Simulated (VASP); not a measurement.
A 63-atom supercell of MgO (rock salt) holds F on the O site with a neighbouring Mg vacancy in charge state +0. It is relaxed twice, with the total moment held at 1 and at 3 μB. Level of theory: PBE GGA, VASP's PBE PAW potentials (set 64) (plane waves; VASP). Settings: PREC = Normal, LREAL = Auto, ISYM = 0, EDIFF = 1E-5, 400 eV cut-off, 1×1×1 Γ-centred mesh, Gaussian smearing of 0.050 eV, potentials Mg O F.

The supercell is sampled at Γ alone, which is coarse: total energies, pressure and levels can be off, energies of defects by several tenths of an eV.

Q: Which spin state lies lower, and by how much?

A: The state with 1 μB lies lower, by 4.42 eV.

The cell is a supercell with a defect, built from MgO (rock salt).
